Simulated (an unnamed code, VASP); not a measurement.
## Cross-check of ZnO between VASP and the unnamed code

One calculation is typed for both programs; each brings its own data sets. How far apart do they land? The cell is taken from a series of runs on this material, whose earlier steps may have relaxed, scaled, displaced or heated it; both programs get it as it stands.

Method: plane waves, with VASP 6.6.1 beside it; LDA, in the unnamed code.

### 1. The starting structure

The structure is hexagonal, space group P6_3mc (No. 186). The conventional cell has a = 3.187 Å, b = 3.187 Å, c = 5.153 Å, α = 90.00°, β = 90.00°, γ = 120.00°. O has 4 Zn at 1.94 to 1.95 Å nearest. Nearest to Zn lie 4 O at 1.94 to 1.95 Å. Farther neighbours and most contacts between anions are not listed.

### 2. The unnamed code: relaxation of cell and atoms, LDA

The unnamed code runs on its PAW soft_1 files.

The relaxed volume is the usual yardstick between codes: in a stiff, nearly cubic crystal its relative difference is about their pressure difference at one cell divided by the bulk modulus.

input.yaml reads:

```yaml
crystal:
  lattice:
    - [3.1871781054, 0.0, 0.0]
    - [0.0, 5.5205427514, 0.0]
    - [0.0, 0.0, 5.1532028281]
  atoms:
    - { symbol: O, position: [0.0, 0.3333367752, 0.3781967442] }
    - { symbol: O, position: [0.5, 0.8333367752, 0.3781967442] }
    - { symbol: O, position: [0.5, 0.1666632248, 0.8781967442] }
    - { symbol: O, position: [1.0, 0.6666632248, 0.8781967442] }
    - { symbol: Zn, position: [0.0, 0.3333337088, -0.0001967442] }
    - { symbol: Zn, position: [0.5, 0.8333337088, -0.0001967442] }
    - { symbol: Zn, position: [0.5, 0.1666662912, 0.4998032558] }
    - { symbol: Zn, position: [1.0, 0.6666662912, 0.4998032558] }
kpoints:
  mp_grid: { grid: [8, 5, 5], shift: [0.5, 0.5, 0.5] }
hamiltonian:
  xc: lda
  pseudopotentials: { kind: paw, paw: { folder: soft_1 }, xc_functional: pbe }
scf:
  occupations: { method: fixed }
output:
  forces: true
  stress: true
  eigenvalues: true
relax:
  adjacent_minimum: "off"
  f_tol: 0.001
  max_steps: 60
  cell: { stress_tol: 0.01 }
```

Launch:

```sh
$ dft run input.yaml --threads 4 --pin off --max-ram 16384MiB --backend cpu --events-out ev --progress --plain --runs-dir out
```

Numbers of over 12 decimals in the logs are rounded to 6 here.

Log:

```text
Engine: dft, aarch64-unknown-linux-gnu
Pseudopotentials: kind: paw
Pseudopotential: O, paw, valence charge 6, recommended cutoff 420 eV (normal), soft_1/O.paw
Pseudopotential: Zn, paw, valence charge 12, recommended cutoff 420 eV (normal), soft_1/Zn.paw
Functional definition: SPW92
  exchange = slater_x
  correlation = pw_c
Crystal: 8 atoms, lattice volume = 90.670 Å³
Basis set: ecut = 420 eV, 1765 PW (Γ)
Bands: 44, of which v1, the nominal top of the filled ones, is band 36 counted from 1 (35 counted from 0)
Symmetry: 8 space group operations
Space group: Cmc21 (ITA 36), of the structure as read, at distance tolerance 4.5e-5 Å
k-points: 36 of 200 (time reversal used)
Non-local potential: O, projectors of the file, l = 0: 2, l = 1: 2, l = 2: 1
Non-local potential: Zn, projectors of the file, l = 0: 2, l = 1: 2, l = 2: 3, l = 3: 1
PAW form: soft (Blöchl's): semilocal exchange-correlation on the pseudo side does not see the compensation charge
PAW frozen core: O, regenerated for the run's functional, and the local potential with it (the file was generated under x = pbe(κ = 0.804, μ = 0.219515), c = pbe(β = 0.066725))
PAW frozen core: Zn, regenerated for the run's functional, and the local potential with it (the file was generated under x = pbe(κ = 0.804, μ = 0.219515), c = pbe(β = 0.066725))
PAW one-centre angular grid: O, 110 points (default); XC on 64 Gauss nodes
PAW one-centre angular grid: Zn, 590 points (default); XC on 64 Gauss nodes
Initial density: superposition of atomic densities (chi_scale 0.1, normalization cell, long waves kept (reshape's long-wave potential 0.00 eV rms))
Initial wavefunctions: pseudopotential atomic-orbital guess
Functional: x = slater, c = lda
SCF iter   1: F=—  HF=-15209.801437 eV  |F-HF|=—  |Δ(HF+E_count)|=         —  Δρ=1.10e-1  dr2=5.92e0  ethr=3.10e-3  ⟨swp⟩=4.8  Hψ=6458  notcnv=0  defer=198
preconditioner: auto → Resta (q_TF=auto, 2.625 Å⁻¹)  ε∞=6.5  [insulator: Δε(μ)=2.012 eV  Ē_g=14.119 eV  n_scr=34 (ndim 8)  ℏωp=33.1 eV  f_vac=0.000  ε∞_Penn≈6.5]
SCF iter   2: F=—  HF=-15208.162697 eV  |F-HF|=—  |Δ(HF+E_count)|=    1.64e0  Δρ=2.23e-2  dr2=4.10e-1  ethr=3.10e-3  ⟨swp⟩=2.9  Hψ=3260  notcnv=0  defer=159
SCF iter   3: F=—  HF=-15207.937663 eV  |F-HF|=—  |Δ(HF+E_count)|=   2.25e-1  Δρ=1.81e-2  dr2=2.48e-1  ethr=5.70e-4  ⟨swp⟩=2.0  Hψ=3108  notcnv=0  defer=204
SCF iter   4: F=—  HF=-15207.900640 eV  |F-HF|=—  |Δ(HF+E_count)|=   3.70e-2  Δρ=7.77e-3  dr2=2.41e-2  ethr=3.45e-4  ⟨swp⟩=2.1  Hψ=2699  notcnv=0  defer=207
SCF iter   5: F=—  HF=-15207.913635 eV  |F-HF|=—  |Δ(HF+E_count)|=   1.30e-2  Δρ=3.24e-3  dr2=8.06e-3  ethr=3.35e-5  ⟨swp⟩=2.0  Hψ=3104  notcnv=0  defer=208
SCF iter   6: F=—  HF=-15207.911286 eV  |F-HF|=—  |Δ(HF+E_count)|=   2.35e-3  Δρ=1.20e-3  dr2=6.83e-4  ethr=1.12e-5  ⟨swp⟩=2.0  Hψ=2688  notcnv=0  defer=208
SCF iter   7: F=—  HF=-15207.911497 eV  |F-HF|=—  |Δ(HF+E_count)|=   2.12e-4  Δρ=2.83e-4  dr2=4.06e-5  ethr=9.49e-7  ⟨swp⟩=2.0  Hψ=2628  notcnv=0  defer=207
SCF iter   8: F=—  HF=-15207.911499 eV  |F-HF|=—  |Δ(HF+E_count)|=   1.44e-6  Δρ=3.55e-5  dr2=1.25e-6  ethr=5.64e-8  ⟨swp⟩=2.0  Hψ=2488  notcnv=0  defer=123
SCF iter   9: F=-15207.911499 eV  HF=-15207.911499 eV  |F-HF|=2.74e-8  |Δ(HF+E_count)|=   5.12e-7  Δρ=9.52e-6  dr2=5.88e-8  ethr=1.39e-10  ⟨swp⟩=10.0  Hψ=9461  notcnv=0
SCF 1 converged in 9 iterations: F = -15207.911499 eV  dr2 = 5.88e-8
  greatest PAW one-centre occupation: 0.988 electrons in one spin orbital (limit 2), on the Zn atom at site 5 (counted from 0), in its partial waves of l = 2
relax step   1: F+E_penalty+E_count = -15207.91149931 eV  Δ(F+E_penalty+E_count) = +0.000e0 eV  max|allowed force component| = 4.370e-5 eV/Å  Δτ_max = 0.0000 Å  P = -0.006 GPa  Ω = 90.670 Å³  (9 SCF iters, dr2 threshold 1.00e-7 eV, accepted)
Initial density: handed on by an earlier stage of this run
Initial wavefunctions: pseudopotential atomic-orbital guess (no wavefunctions were taken with the density)
iter 1 solved again at ethr=1.01e-8 eV; its pass at ethr=3.10e-3 eV (dr2=7.26e-6 eV) is discarded
SCF iter   1: F=—  HF=-15207.911502 eV  |F-HF|=—  |Δ(HF+E_count)|=         —  Δρ=9.82e-6  dr2=6.30e-8  ethr=1.01e-8  ⟨swp⟩=4.2  Hψ=11361  notcnv=0  defer=208
preconditioner: auto → Resta (q_TF=auto, 2.625 Å⁻¹)  ε∞=7.6  [insulator: Δε(μ)=1.520 eV  Ē_g=12.882 eV  n_scr=34 (ndim 8)  ℏωp=33.1 eV  f_vac=0.024  ε∞_Penn≈7.6]
SCF iter   2: F=—  HF=-15207.911499 eV  |F-HF|=—  |Δ(HF+E_count)|=   2.97e-6  Δρ=3.48e-6  dr2=1.27e-8  ethr=8.75e-11  ⟨swp⟩=2.0  Hψ=2633  notcnv=0  defer=206
SCF iter   3: F=—  HF=-15207.911499 eV  |F-HF|=—  |Δ(HF+E_count)|=  7.82e-10  Δρ=2.49e-6  dr2=6.16e-9  ethr=1.77e-11  ⟨swp⟩=2.0  Hψ=2608  notcnv=0  defer=206
SCF iter   4: F=—  HF=-15207.911499 eV  |F-HF|=—  |Δ(HF+E_count)|=   1.34e-9  Δρ=1.61e-6  dr2=1.22e-9  ethr=8.56e-12  ⟨swp⟩=2.0  Hψ=2533  notcnv=0  defer=206
SCF iter   5: F=—  HF=-15207.911499 eV  |F-HF|=—  |Δ(HF+E_count)|=  4.44e-10  Δρ=3.73e-7  dr2=1.07e-10  ethr=1.69e-12  ⟨swp⟩=2.0  Hψ=2613  notcnv=0  defer=206
SCF iter   6: F=—  HF=-15207.911499 eV  |F-HF|=—  |Δ(HF+E_count)|=  1.09e-11  Δρ=1.76e-7  dr2=1.31e-11  ethr=1.00e-12  ⟨swp⟩=1.0  Hψ=1461  notcnv=0  defer=206
SCF iter   7: F=-15207.911499 eV  HF=-15207.911499 eV  |F-HF|=5.46e-12  |Δ(HF+E_count)|=    0.00e0  Δρ=2.54e-8  dr2=4.03e-13  ethr=1.00e-12  ⟨swp⟩=12.4  Hψ=9392  notcnv=0
SCF 2 converged in 7 iterations: F = -15207.911499 eV  dr2 = 4.03e-13
  greatest PAW one-centre occupation: 0.988 electrons in one spin orbital (limit 2), on the Zn atom at site 7 (counted from 0), in its partial waves of l = 2
relax step   2: F+E_penalty+E_count = -15207.91149934 eV  Δ(F+E_penalty+E_count) = -2.330e-8 eV  max|allowed force component| = 4.375e-5 eV/Å  Δτ_max = 0.0000 Å  P = -0.006 GPa  Ω = 90.670 Å³  stress off target by 6.59e-3 GPa  SCF on the basis re-selected at this cell (its energy is not comparable with the rows above)  (7 SCF iters)
basis re-selected at this cell: Δ(F+E_penalty+E_count) = -2.330e-8 eV, ΔP = +0.001 GPa vs the last step (what re-selecting the basis moved, of the pressure what is left beyond the Pulay correction that the steps carried, after the strain that the cell walked since its last selection, with what the two solves' SCF thresholds leave and, on support functions, any second-order correction that the steps lacked; it is no m [...]
SCF converged after 7 iterations
Free energy (F): -15207.911499 eV
Harris-Foulkes:  -15207.911499 eV  (|F-HF|=5.46e-12)
Internal energy: -15207.911499 eV  (E = F + TS)
E sigma→0 (E₀):  -15207.911499 eV
Fermi energy:    7.422024 eV
--- Per-component energies (eV) ---
  E_band       = 135.830594
  E_kinetic    = 1263.364477
  E_local      = -8740.686112  (includes V_loc(G=0)·N_el)
  E_nonlocal   = 3526.425504
  E_hartree    = 3267.544253
  E_xc         = -591.286606
  E_vxc        = -566.968935  (∫ρ·V_xc dr)
  E_paw        = -7917.200607  (= ΣΔE_a)
  E_vpaw       = -1881.395147  (= ΣTr[D̂ρ^β])
  E_aug_tail   = 0.002301  (compensation charges beyond the density's cutoff)
  E_ewald      = -6022.690970
  E_core_change = 6.616260  (= ΣΔE_core)
  E_smearing   = -0.000000  (= −TS)
  E_closure    = 0.000000  (closes the sum)
  Σ components = -15207.911499   (vs F -15207.911499, Δ=0.00e0)
--- Forces (eV/Å), atoms counted from 1 ---
  atom   1  O      0.00000000     0.00004375     0.00001101
  atom   2  O      0.00000000     0.00004375     0.00001101
  atom   3  O      0.00000000    -0.00004375     0.00001101
  atom   4  O      0.00000000    -0.00004375     0.00001101
  atom   5  Zn    -0.00000000     0.00003943    -0.00001672
  atom   6  Zn    -0.00000000     0.00003943    -0.00001672
  atom   7  Zn    -0.00000000    -0.00003943    -0.00001672
  atom   8  Zn    -0.00000000    -0.00003943    -0.00001672
  max |Σ_I F_I| component: 2.28e-5 eV/Å
--- Stress (GPa, compression-positive) ---
       -0.006300       0.000000       0.000000
        0.000000      -0.006586       0.000000
       -0.000000       0.000000      -0.004288
  P = ⅓ Tr σ = -0.0057 GPa (-0.057 kbar)
--- Band table (eV; the first three rows and the last of 36) ---
  k-point 0: bands = [... 32 lower, 6.5651, 6.9070, 7.3392, 7.4220, 8.9416, 12.9157, 13.1368, 14.4889, ... 4 higher]
  k-point 1: bands = [... 32 lower, 6.6109, 6.7340, 7.1786, 7.2616, 9.9380, 12.2270, 12.9399, 13.9094, ... 4 higher]
  k-point 2: bands = [... 32 lower, 6.8902, 6.8902, 6.9995, 6.9995, 11.1431, 11.1431, 13.2258, 13.2258, ... 4 higher]
  k-point 35: bands = [... 32 lower, 6.0047, 6.0047, 6.0047, 6.0047, 13.1394, 13.1394, 13.1394, 13.1394, ... 4 higher]
--- Relaxed structure (1 steps of the walk, 1 accepted, 1 SCFs on fresh bases) ---
  F+E_penalty+E_count = -15207.91149934 eV   max|allowed force component| = 4.375e-5 eV/Å   (the final SCF, on the basis selected at the relaxed cell)
  cell:  # Å, volume = 90.6704 Å³
    - [3.1871781054, 0.0, 0.0]
    - [0.0, 5.5205427514, 0.0]
    - [0.0, 0.0, 5.1532028281]
  atoms:
    - { symbol: O, position: [0.0, 0.333337, 0.378197] }
    - { symbol: O, position: [0.500000, 0.833337, 0.378197] }
    - { symbol: O, position: [0.500000, 0.166663, 0.878197] }
    - { symbol: O, position: [1.000000, 0.666663, 0.878197] }
    - { symbol: Zn, position: [0.0, 0.333334, -0.000196744] }
    - { symbol: Zn, position: [0.500000, 0.833334, -0.000196744] }
    - { symbol: Zn, position: [0.500000, 0.166666, 0.499803] }
    - { symbol: Zn, position: [1.000000, 0.666666, 0.499803] }
```

Run time: 8.6 s. Hardware: 4 threads of Arm Neoverse V2, shared host; peak memory 0.48 GiB.

Reading the cycles: dr2 is the Hartree energy of the density residual (eV), the measure of convergence; HF is the Harris–Foulkes estimate of the energy, which meets the free energy F at convergence.

[end of part 1 of 3]

[Lines on the potential files, build, host, timing and source positions are cut from VASP's logs without a mark.]

[Logs are printed without paths, hosts, clocks, repeated set-up lines and the standing remarks that a program may print on its own settings, such as how far it seeks lower states.]

[Hosts, paths, dates, database ids (printed as entryN), source tags and the programs' standing remarks are cut or masked in the printed files.]

[VASP runs that did not converge can be left out without a line of their own.]
